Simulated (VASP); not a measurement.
These are PBE GGA, VASP's PBE PAW potentials (set 64) (plane waves; VASP) values and carry that method's errors.

VASP ran on this input.

File KPOINTS:
```
Automatic mesh
0
Gamma
8 8 8
0 0 0
```

### POSCAR
```
GaP
1
    0.0000000000     2.7504981288     2.7504981288
    2.7504981288     0.0000000000     2.7504981288
    2.7504981288     2.7504981288     0.0000000000
Ga P
1 1
Direct
  0.0000000000   0.0000000000   0.0000000000
  0.2500000000   0.2500000000   0.2500000000
```

**INCAR**
```
NELM=100   ! most electronic steps
PSTRESS=200
IBRION=2   ! conjugate gradients
GGA=PE   ! PBE
ISMEAR=0
LASPH=.TRUE.
ISIF=3   ! ions, shape and volume
LREAL=.FALSE.   ! projection in real space or not
PREC=Accurate
LWAVE=.FALSE.
ENCUT=480   ! plane-wave cut-off (eV)
ALGO=Normal   ! blocked Davidson
EDIFFG=-0.01   ! ionic stop
SYSTEM=GaP
SIGMA=0.05
LCHARG=.FALSE.
LMAXMIX=4   ! l cut-off of mixed one-centre charges
NSW=40
EDIFF=1E-7
```

POTCAR, in this order: Ga_d P (PBE.64 set). Program: vasp_std.

Energy and stress use the plane-wave basis of the starting cell.

Question: Predict the energy per atom (σ→0), volume per atom, band gap (on the k-mesh).

Answer: 
| Quantity | Value |
|---|---|
| energy per atom (σ→0) | -4.383 eV/atom |
| band gap (on the k-mesh) | 1.30 eV |
| volume per atom | 17.48 Å³/atom |

### OSZICAR
```
...
       N       E                     dE             d eps       ncg     rms          rms(c)
DAV:   1    -0.876609885067E+01    0.10146E-01   -0.12956E-02  1014   0.269E+00    0.193E-01
DAV:   2    -0.876529526179E+01    0.80359E-03   -0.14266E-03   979   0.112E+00    0.858E-02
DAV:   3    -0.876510057840E+01    0.19468E-03   -0.20325E-04  1009   0.363E-01    0.216E-02
DAV:   4    -0.876508239878E+01    0.18180E-04   -0.25601E-05   930   0.798E-02    0.793E-03
DAV:   5    -0.876508079863E+01    0.16001E-05   -0.13301E-06  1014   0.169E-02    0.352E-03
DAV:   6    -0.876508085728E+01   -0.58650E-07   -0.13524E-07   432   0.664E-03
   7 F= -.44016932E+01 E0= -.44016932E+01  d E =-.467848E-04
```

The compound is GaP in the zinc blende structure. This run relaxes it under an external pressure of 20 GPa. Symmetry was kept, so distortions that lower it aren't found.
